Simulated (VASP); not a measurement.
# CrO2: magnetic orders

Is CrO2 a ferromagnet or an antiferromagnet at this level? The start is a cell from a database of measured crystal structures.

Method: PBE, DFT+U (Cr d 3.5 eV), spin-polarised, from parallel moments; plane waves and PAW (Cr_pv, O), in the first sound run; inputs show where later runs differ, in VASP 6.6.1.

**1. The starting structure**

The structure is tetragonal, space group P4_2/mnm (No. 136). Conventional cell: a = 4.421 Å, b = 4.421 Å, c = 2.917 Å, α = 90.00°, β = 90.00°, γ = 90.00°. Nearest to Cr lie 6 O at 1.88 to 1.92 Å. Nearest to O lie 3 Cr at 1.88 to 1.92 Å. Farther neighbours and most contacts between anions are not listed.

Coordinates:

```cif
data_structure
_symmetry_space_group_name_H-M 'P4_2/mnm'
_symmetry_Int_Tables_number 136
_cell_length_a 4.4210
_cell_length_b 4.4210
_cell_length_c 2.9170
_cell_angle_alpha 90.000
_cell_angle_beta 90.000
_cell_angle_gamma 90.000
_cell_volume 57.01
loop_
_atom_site_label
_atom_site_type_symbol
_atom_site_symmetry_multiplicity
_atom_site_Wyckoff_symbol
_atom_site_fract_x
_atom_site_fract_y
_atom_site_fract_z
_atom_site_occupancy
Cr1 Cr 2 a 0.00000 0.00000 0.00000 1
O1 O 4 f 0.30100 0.30100 0.00000 1
```

**2. Magnetic order, 6 atoms, start order ferro**

Each run starts from other signs of the moments at the same geometry and cutoff; gentle mixing helps it keep them. Any wave vector in a name is a fraction of the reciprocal vectors of the first cell as typed.

INCAR

```
SYSTEM = CrO2
PREC = Accurate
ENCUT = 480
EDIFF = 1E-06
NELM = 150
ISMEAR = -1
SIGMA = 0.1
LREAL = .FALSE.
ALGO = Normal
GGA = PE
NBANDS = 33
ISPIN = 2
MAGMOM = 3 3 0 0 0 0
LDAU = .TRUE.
LDAUTYPE = 2
LDAUL = 2 -1
LDAUU = 3.5 0
LDAUJ = 0 0
LDAUPRINT = 1
LASPH = .TRUE.
LMAXMIX = 4
LORBIT = 11
LWAVE = .FALSE.
LCHARG = .TRUE.
KPAR = 4
AMIX = 0.2
BMIX = 1E-04
AMIX_MAG = 0.8
BMIX_MAG = 1E-04
```

POSCAR

```
CrO2
1.0
    4.4210000000      0.0000000000      0.0000000000
    0.0000000000      4.4210000000      0.0000000000
    0.0000000000      0.0000000000      2.9170000000
Cr O
2 4
Direct
    0.0000000000      0.0000000000      0.0000000000
    0.5000000000      0.5000000000      0.5000000000
    0.3010000000      0.3010000000      0.0000000000
    0.1990000000      0.8010000000      0.5000000000
    0.6990000000      0.6990000000      0.0000000000
    0.8010000000      0.1990000000      0.5000000000
```

KPOINTS

```
Automatic mesh
0
Gamma
8 8 10
0 0 0
```

Potentials, in the order of the species: Cr_pv and O (PBE family, release 64).

The run is started by

```sh
$ mpirun -np 4 vasp_std
```

The log of the run:

```text
[banner, memory and clock lines left out]
running    4 mpi-ranks, on    1 nodes
 distrk:  each k-point on    1 cores,    4 groups
 distr:  one band on    1 cores,    1 groups

 POSCAR found type information on POSCAR CrO
 POSCAR found :  2 types and       6 ions
 LDA part: xc-table for (Slater+PW92), standard interpolation
 POSCAR, INCAR and KPOINTS ok, starting setup
 FFT: planning ... GRIDC
 FFT: planning ... GRID_SOFT
 FFT: planning ... GRID
 WAVECAR not read
 entering main loop
       N       E                     dE             d eps       ncg     rms          rms(c)
DAV:   1     0.583716372883E+03    0.58372E+03   -0.25569E+04 11888   0.155E+03
DAV:   2    -0.861319799129E+01   -0.59233E+03   -0.54868E+03 13281   0.474E+02
DAV:   3    -0.581889226919E+02   -0.49576E+02   -0.48651E+02 12383   0.150E+02
DAV:   4    -0.591808301458E+02   -0.99191E+00   -0.98914E+00 13967   0.213E+01
DAV:   5    -0.592077869922E+02   -0.26957E-01   -0.26950E-01 14744   0.317E+00    0.419E+01
DAV:   6    -0.442952141315E+02    0.14913E+02   -0.25778E+01 14430   0.518E+01    0.176E+01
DAV:   7    -0.446720251064E+02   -0.37681E+00   -0.59907E+00 14324   0.209E+01    0.134E+01
DAV:   8    -0.445248713215E+02    0.14715E+00   -0.11169E+00 12811   0.119E+01    0.124E+01
DAV:   9    -0.449500205551E+02   -0.42515E+00   -0.72982E-01 13803   0.124E+01    0.929E+00
DAV:  10    -0.446616028440E+02    0.28842E+00   -0.50801E-01 16000   0.725E+00    0.354E+00
DAV:  11    -0.445846001530E+02    0.77003E-01   -0.15207E-01 15217   0.464E+00    0.126E+00
DAV:  12    -0.445859781900E+02   -0.13780E-02   -0.25983E-02 14377   0.110E+00    0.959E-01
DAV:  13    -0.445822781313E+02    0.37001E-02   -0.16045E-02 12718   0.175E+00    0.313E-01
DAV:  14    -0.445834215189E+02   -0.11434E-02   -0.28299E-03 15496   0.321E-01    0.246E-01
DAV:  15    -0.445833916698E+02    0.29849E-04   -0.26074E-04 14721   0.140E-01    0.207E-01
DAV:  16    -0.445834062985E+02   -0.14629E-04   -0.91272E-04 14605   0.344E-01    0.986E-02
DAV:  17    -0.445835175286E+02   -0.11123E-03   -0.34111E-04 15817   0.119E-01    0.684E-02
DAV:  18    -0.445835379714E+02   -0.20443E-04   -0.56675E-05 14291   0.605E-02    0.315E-02
DAV:  19    -0.445835462950E+02   -0.83235E-05   -0.29218E-05 14603   0.493E-02    0.206E-02
DAV:  20    -0.445835495569E+02   -0.32620E-05   -0.11880E-05 13934   0.297E-02    0.130E-02
DAV:  21    -0.445835497565E+02   -0.19958E-06   -0.20948E-06  8925   0.100E-02
   1 F= -.44583550E+02 E0= -.44569008E+02  d E =-.290830E-01  mag=     4.0000
```

Elapsed: 1.8 min, on 4 MPI ranks of AMD EPYC 7R43, shared host; peak memory 1.2 GiB; 7.2 min of CPU time.

Lines that name or quote the potential files are left out of all logs, and their timing lines are given in words.

OUTCAR, selected parts (step 2):

```text
ion  position               nearest neighbor table
   1  0.000  0.000  0.000-   3 1.88   5 1.88   4 1.92   6 1.92   4 1.92   6 1.92
   2  0.500  0.500  0.500-   4 1.88   6 1.88   5 1.92   3 1.92   3 1.92   5 1.92
   3  0.301  0.301  0.000-   1 1.88   2 1.92   2 1.92
   4  0.199  0.801  0.500-   2 1.88   1 1.92   1 1.92
   5  0.699  0.699  0.000-   1 1.88   2 1.92   2 1.92
   6  0.801  0.199  0.500-   2 1.88   1 1.92   1 1.92

  LATTYP: Found a simple tetragonal cell.
 ALAT       =     4.4210000000
 C/A-ratio  =     0.6598054739

 Subroutine GETGRP returns: Found 16 space group operations
 (whereof  8 operations were pure point group operations)

The static configuration has the point symmetry D_2h.
 The point group associated with its full space group is D_4h.

 Found     90 irreducible k-points:

   k-points           NKPTS =     90   k-points in BZ     NKDIM =     90   number of bands    NBANDS=     33

   dimension x,y,z NGX =    32 NGY =   32 NGZ =   24
   dimension x,y,z NGXF=    64 NGYF=   64 NGZF=   48

   ENCUT  =  480.0 eV  35.28 Ry    5.94 a.u.   7.90  7.90  5.21*2*pi/ulx,y,z

   NELECT =      48.0000    total number of electrons

 k-points in reciprocal lattice and weights: Automatic mesh
   0.00000000  0.00000000  0.00000000       0.002
   0.12500000  0.00000000  0.00000000       0.006
   0.25000000  0.00000000  0.00000000       0.006
   0.37500000  0.00000000  0.00000000       0.006
   0.50000000  0.00000000  0.00000000       0.003
   0.12500000  0.12500000  0.00000000       0.006
   0.25000000  0.12500000  0.00000000       0.013
   0.37500000  0.12500000  0.00000000       0.013
   0.50000000  0.12500000  0.00000000       0.006
[...]
0.50000000  0.37500000  0.50000000       0.006
   0.50000000  0.50000000  0.50000000       0.002

atom =   1  type =  1  l = 2

 onsite density matrix

spin component  1

  0.5968  0.0000  0.2401  0.0000  0.0000
  0.0000  0.6290  0.0000  0.2360  0.0000
  0.2401  0.0000  0.7889  0.0000 -0.0000
  0.0000  0.2360  0.0000  0.6290  0.0000
  0.0000  0.0000 -0.0000  0.0000  0.5195

spin component  2

  0.2363  0.0000 -0.1127  0.0000  0.0000
  0.0000  0.1911  0.0000 -0.1069  0.0000
 -0.1127  0.0000  0.1349  0.0000 -0.0000
  0.0000 -0.1069  0.0000  0.1911  0.0000
  0.0000  0.0000 -0.0000  0.0000  0.1008

 occupancies and eigenvectors

  o =  0.0620  v =  0.0000  0.0000  0.0000  0.0000  0.0000 -0.5431  0.0000 -0.8397  0.0000 -0.0000      0.0000  0.0000  0.0000  0.0000  0.0000  0.0000  0.0000  0.0000  0.0000  0.0000
  o =  0.0842  v =  0.0000  0.0000  0.0000  0.0000  0.0000  0.0000 -0.7071  0.0000 -0.7071 -0.0000      0.0000  0.0000  0.0000  0.0000  0.0000  0.0000  0.0000  0.0000  0.0000  0.0000
  o =  0.1008  v =  0.0000  0.0000  0.0000  0.0000  0.0000 -0.0000 -0.0000 -0.0000  0.0000  1.0000      0.0000  0.0000  0.0000  0.0000  0.0000  0.0000  0.0000  0.0000  0.0000  0.0000
  o =  0.2980  v =  0.0000  0.0000  0.0000  0.0000  0.0000  0.0000  0.7071  0.0000 -0.7071  0.0000      0.0000  0.0000  0.0000  0.0000  0.0000  0.0000  0.0000  0.0000  0.0000  0.0000
  o =  0.3092  v =  0.0000  0.0000  0.0000  0.0000  0.0000 -0.8397  0.0000  0.5431  0.0000 -0.0000      0.0000  0.0000  0.0000  0.0000  0.0000  0.0000  0.0000  0.0000  0.0000  0.0000
  o =  0.3929  v =  0.0000 -0.7071 -0.0000  0.7071  0.0000  0.0000  0.0000  0.0000  0.0000  0.0000      0.0000  0.0000  0.0000  0.0000  0.0000  0.0000  0.0000  0.0000  0.0000  0.0000
  o =  0.4342  v = -0.8280 -0.0000  0.5607  0.0000  0.0000  0.0000  0.0000  0.0000  0.0000  0.0000      0.0000  0.0000  0.0000  0.0000  0.0000  0.0000  0.0000  0.0000  0.0000  0.0000
  o =  0.5195  v =  0.0000  0.0000 -0.0000 -0.0000  1.0000  0.0000  0.0000  0.0000  0.0000  0.0000      0.0000  0.0000  0.0000  0.0000  0.0000  0.0000  0.0000  0.0000  0.0000  0.0000
  o =  0.8650  v = -0.0000 -0.7071 -0.0000 -0.7071  0.0000  0.0000  0.0000  0.0000  0.0000  0.0000      0.0000  0.0000  0.0000  0.0000  0.0000  0.0000  0.0000  0.0000  0.0000  0.0000
  o =  0.9515  v = -0.5607  0.0000 -0.8280  0.0000  0.0000  0.0000  0.0000  0.0000  0.0000  0.0000      0.0000  0.0000  0.0000  0.0000  0.0000  0.0000  0.0000  0.0000  0.0000  0.0000

atom =   2  type =  1  l = 2

 onsite density matrix

spin component  1

  0.5968  0.0000 -0.2401  0.0000  0.0000
  0.0000  0.6290  0.0000 -0.2360  0.0000
 -0.2401  0.0000  0.7889  0.0000  0.0000
  0.0000 -0.2360  0.0000  0.6290  0.0000
  0.0000  0.0000  0.0000  0.0000  0.5195

spin component  2

  0.2363  0.0000  0.1127  0.0000  0.0000
  0.0000  0.1911  0.0000  0.1069  0.0000
  0.1127  0.0000  0.1349  0.0000 -0.0000
  0.0000  0.1069  0.0000  0.1911  0.0000
  0.0000  0.0000 -0.0000  0.0000  0.1008

 occupancies and eigenvectors

  o =  0.0620  v =  0.0000  0.0000  0.0000  0.0000  0.0000 -0.5431  0.0000  0.8397  0.0000  0.0000      0.0000  0.0000  0.0000  0.0000  0.0000  0.0000  0.0000  0.0000  0.0000  0.0000
  o =  0.0842  v =  0.0000  0.0000  0.0000  0.0000  0.0000  0.0000  0.7071  0.0000 -0.7071  0.0000      0.0000  0.0000  0.0000  0.0000  0.0000  0.0000  0.0000  0.0000  0.0000  0.0000
  o =  0.1008  v =  0.0000  0.0000  0.0000  0.0000  0.0000  0.0000  0.0000  0.0000  0.0000 -1.0000      0.0000  0.0000  0.0000  0.0000  0.0000  0.0000  0.0000  0.0000  0.0000  0.0000
  o =  0.2980  v =  0.0000  0.0000  0.0000  0.0000  0.0000  0.0000  0.7071  0.0000  0.7071  0.0000      0.0000  0.0000  0.0000  0.0000  0.0000  0.0000  0.0000  0.0000  0.0000  0.0000
  o =  0.3092  v =  0.0000  0.0000  0.0000  0.0000  0.0000 -0.8397  0.0000 -0.5431  0.0000 -0.0000      0.0000  0.0000  0.0000  0.0000  0.0000  0.0000  0.0000  0.0000  0.0000  0.0000
  o =  0.3929  v =  0.0000  0.7071  0.0000  0.7071  0.0000  0.0000  0.0000  0.0000  0.0000  0.0000      0.0000  0.0000  0.0000  0.0000  0.0000  0.0000  0.0000  0.0000  0.0000  0.0000
  o =  0.4342  v = -0.8280  0.0000 -0.5607  0.0000  0.0000  0.0000  0.0000  0.0000  0.0000  0.0000      0.0000  0.0000  0.0000  0.0000  0.0000  0.0000  0.0000  0.0000  0.0000  0.0000
  o =  0.5195  v =  0.0000  0.0000 -0.0000  0.0000 -1.0000  0.0000  0.0000  0.0000  0.0000  0.0000      0.0000  0.0000  0.0000  0.0000  0.0000  0.0000  0.0000  0.0000  0.0000  0.0000
  o =  0.8650  v =  0.0000 -0.7071  0.0000  0.7071  0.0000  0.0000  0.0000  0.0000  0.0000  0.0000      0.0000  0.0000  0.0000  0.0000  0.0000  0.0000  0.0000  0.0000  0.0000  0.0000
  o =  0.9515  v = -0.5607  0.0000  0.8280  0.0000 -0.0000  0.0000  0.0000  0.0000  0.0000  0.0000      0.0000  0.0000  0.0000  0.0000  0.0000  0.0000  0.0000  0.0000  0.0000  0.0000

 average (electrostatic) potential at core
       1 -71.9101       2 -71.9101       3 -69.5923       4 -69.5923       5 -69.5923
       6 -69.5923

 E-fermi :   5.3442

 spin component 1
 k-point     1 :       0.0000    0.0000    0.0000
  band No.  band energies     occupation
    ...
     23       4.1434      0.99999
     24       4.2068      0.99999
     25       4.6897      0.99856
     26       4.6897      0.99856
     27       5.3127      0.57795
     28       6.7224      0.00000
     29       6.8519      0.00000
     30       9.5013      0.00000
     31       9.5013      0.00000
     32      10.0731      0.00000
    ...

 k-point     2 :       0.1250    0.0000    0.0000
  band No.  band energies     occupation
    ...
     23       3.8878      1.00000
     24       4.3686      0.99994
     25       4.5547      0.99963
     26       4.8227      0.99459
     27       5.2611      0.69652
     28       6.6581      0.00000
     29       7.1226      0.00000
     30       9.4573      0.00000
     31       9.4724      0.00000
     32      10.0715      0.00000
    ...

 k-point     3 :       0.2500    0.0000    0.0000
  band No.  band energies     occupation
    ...
     23       3.8899      1.00000
     24       4.3392      0.99996
     25       4.6028      0.99940
     26       4.8739      0.99101
     27       5.2807      0.65346
     28       6.4753      0.00001
     29       7.7386      0.00000
     30       9.3556      0.00000
     31       9.3972      0.00000
     32      10.0478      0.00000
    ...

 k-point     4 :       0.3750    0.0000    0.0000
  band No.  band energies     occupation
    ...
     22       3.5821      1.00000
     23       4.2558      0.99998
     24       4.2943      0.99997
     25       4.6388      0.99914
     26       4.6976      0.99845
     27       5.5546      0.10870
     28       6.2051      0.00018
     29       8.4551      0.00000
     30       9.2669      0.00000
     31       9.3069      0.00000
    ...

 k-point     5 :       0.5000    0.0000    0.0000
  band No.  band energies     occupation
    ...
     22       3.6153      1.00000
     23       4.3800      0.99994
     24       4.3800      0.99994
     25       4.5881      0.99948
     26       4.5881      0.99948
     27       5.8853      0.00445
     28       5.8853      0.00445
     29       9.1409      0.00000
     30       9.1409      0.00000
     31       9.2498      0.00000
    ...

 k-point     6 :       0.1250    0.1250    0.0000
  band No.  band energies     occupation
    ...
     23       3.7810      1.00000
     24       4.2186      0.99999
     25       4.5019      0.99978
     26       5.0318      0.95784
     27       5.2631      0.69230
     28       6.6227      0.00000
     29       7.2870      0.00000
     30       9.3776      0.00000
     31       9.4973      0.00000
     32      10.0686      0.00000
    ...

  Total        3.2980831      3.2980831      4.5582579     -0.0000000      0.0000000      0.0000000
  in kB       92.6818556     92.6818556    128.0949518     -0.0000000      0.0000000      0.0000000
  external PRESSURE =     104.4862210 kB  Pullay stress =       0.0000000 kB

  energy-cutoff  :      480.00
  volume of cell :       57.01
      direct lattice vectors                 reciprocal lattice vectors
     4.421000000  0.000000000  0.000000000     0.226193169  0.000000000  0.000000000
     0.000000000  4.421000000  0.000000000     0.000000000  0.226193169  0.000000000
     0.000000000  0.000000000  2.917000000     0.000000000  0.000000000  0.342817964

 POSITION                                       TOTAL-FORCE (eV/Angst)
 -----------------------------------------------------------------------------------
      0.00000      0.00000      0.00000        -0.000000      0.000000     -0.000000
      2.21050      2.21050      1.45850        -0.000000      0.000000     -0.000000
      1.33072      1.33072      0.00000        -0.015617     -0.015617      0.000000
      0.87978      3.54122      1.45850         0.015617     -0.015617      0.000000
      3.09028      3.09028      0.00000         0.015617      0.015617     -0.000000
      3.54122      0.87978      1.45850        -0.015617      0.015617     -0.000000
 -----------------------------------------------------------------------------------
    total drift:                                0.000000     -0.000000     -0.000000

  FREE ENERGIE OF THE ION-ELECTRON SYSTEM (eV)
  ---------------------------------------------------
  free  energy   TOTEN  =       -44.5835497565 eV

  energy  without entropy=      -44.5544667748  energy(sigma->0) =      -44.56900827

 total charge
# of ion       s       p       d       tot
------------------------------------------
    1        0.374   6.475   3.980  10.829
    2        0.374   6.475   3.980  10.829
    3        1.576   3.480   0.000   5.056
    4        1.576   3.480   0.000   5.056
    5        1.576   3.480   0.000   5.056
    6        1.576   3.480   0.000   5.056
--------------------------------------------------
tot          7.053  26.869   7.961  41.883

 magnetization (x)
# of ion       s       p       d       tot
------------------------------------------
    1        0.027   0.035   2.305   2.368
    2        0.027   0.035   2.305   2.368
    3       -0.006  -0.177   0.000  -0.182
    4       -0.006  -0.177   0.000  -0.182
    5       -0.006  -0.177   0.000  -0.182
    6       -0.006  -0.177   0.000  -0.182
--------------------------------------------------
tot          0.031  -0.636   4.610   4.006

[... 6 further parts left out ...]
```

The magnetic state follows from one typed start and may not be the lowest.

Numbers from this step:

| Property | Result |
| --- | --- |
| electronic cycles | 21 |
| electrons | 48 |
| free energy (TOTEN) | -44.58 eV |
| energy at zero smearing | -44.57 eV |
| Fermi energy | 5.344 eV |
| moment of the cell, from the last line of the log | 4 μB |
| metallic | yes |

Spin moment in the PAW sphere by atom:

```
atom  spin moment in the PAW sphere (μB)
 Cr1                                2.37
 Cr2                                2.37
  O3                               -0.18
  O4                               -0.18
  O5                               -0.18
  O6                               -0.18
```

Spin density in the ab plane at fractional z = 0.000, with atoms of Cr and O within 0.2 Å of it.

Values in e/Å³, 14 rows by 14 columns, each cell a mean:
```
 2.3  1.6  0.6  0.1  0.0  0.0  0.0  0.0  0.0  0.0  0.0  0.1  0.4  1.4
 1.0  0.8  0.3  0.1  0.0  0.0  0.0  0.0  0.0  0.0  0.0  0.0  0.1  0.4
 0.2  0.2  0.1  0.0  0.0  0.0  0.0  0.0 -0.1 -0.2 -0.1  0.0  0.0  0.1
 0.0  0.0  0.0  0.0  0.0  0.0  0.0  0.0 -0.2 -0.3 -0.3 -0.1  0.0  0.0
 0.0  0.0  0.0  0.0  0.0  0.0  0.0  0.0 -0.1 -0.2 -0.3 -0.2  0.0  0.0
 0.0  0.0  0.0  0.0  0.0  0.0  0.0  0.0  0.0 -0.1 -0.2 -0.1  0.0  0.0
 0.0  0.0  0.0  0.0  0.0  0.0  0.0  0.0  0.0  0.0  0.0  0.0  0.0  0.0
 0.0  0.0  0.0 -0.1 -0.1  0.0  0.0  0.0  0.0  0.0  0.0  0.0  0.0  0.0
 0.0  0.0 -0.1 -0.3 -0.3 -0.1  0.0  0.0  0.0  0.0  0.0  0.0  0.0  0.0
 0.0  0.0 -0.1 -0.3 -0.3 -0.3 -0.1  0.0  0.0  0.0  0.0  0.0  0.0  0.0
 0.1  0.0  0.0 -0.1 -0.3 -0.3 -0.1  0.0  0.0  0.0  0.0  0.0  0.1  0.1
 0.4  0.1  0.0  0.0 -0.1 -0.1  0.0  0.0  0.0  0.0  0.0  0.1  0.3  0.6
 1.6  0.6  0.1  0.0  0.0  0.0  0.0  0.0  0.0  0.0  0.0  0.2  0.8  1.6
 2.8  1.6  0.4  0.1  0.0  0.0  0.0  0.0  0.0  0.0  0.0  0.2  1.0  2.3
```
Columns run along a (4.4 Å), rows up along b (4.4 Å). Atoms in or near the plane, at fractional coordinates: Cr at (0.00, 0.00), O at (0.30, 0.30), O at (0.70, 0.70).

Valence density in the ab plane at fractional z = 0.000, with atoms of Cr and O within 0.2 Å of it. It is the smooth field of the valence electrons, not physical close to the nuclei.

Values in e/Å³, 14 rows by 14 columns, each cell a mean:
```
 9  6  2  0  0  0  0  0  0  0  0  1  3  8
 4  3  1  0  0  0  0  0  0  1  1  1  1  3
 1  0  0  0  0  0  0  0  1  3  3  2  1  1
 0  0  0  0  0  0  0  1  3  6  7  3  1  0
 0  0  0  0  0  0  0  1  3  6  6  3  1  0
 0  0  0  0  0  0  0  0  1  3  3  1  0  0
 0  0  0  0  0  0  0  0  0  1  1  0  0  0
 0  0  0  1  2  1  1  0  0  0  0  0  0  0
 0  0  1  4  5  4  1  0  0  0  0  0  0  0
 0  0  2  5  7  5  2  0  0  0  0  0  0  0
 0  1  1  4  5  4  1  0  0  0  0  0  0  0
 2  1  1  1  2  1  0  0  0  0  0  0  1  2
 7  5  1  1  0  0  0  0  0  0  0  0  3  6
11  7  2  0  0  0  0  0  0  0  0  1  4  9
```
Columns run along a (4.4 Å), rows up along b (4.4 Å). Atoms in or near the plane, at fractional coordinates: Cr at (0.00, 0.00), O at (0.30, 0.30), O at (0.70, 0.70).

The largest moment at the end is 2.37 μB, and the moments of the cell sum to 4.00 μB.

(Continued in part 2 of 5.)

[Lines on the potential files, build, host, timing and source positions are cut from VASP's logs without a mark.]

[Logs are printed without paths, hosts, clocks, repeated set-up lines and the standing remarks that a program may print on its own settings, such as how far it seeks lower states.]

[Hosts, paths, dates, database ids (printed as entryN), source tags and the programs' standing remarks are cut or masked in the printed files.]

[Runs that stopped without an error message from VASP are left out.]

[In band tables of VASP the shares of atoms and orbitals are scaled to a sum of 1 inside the atoms' spheres.]
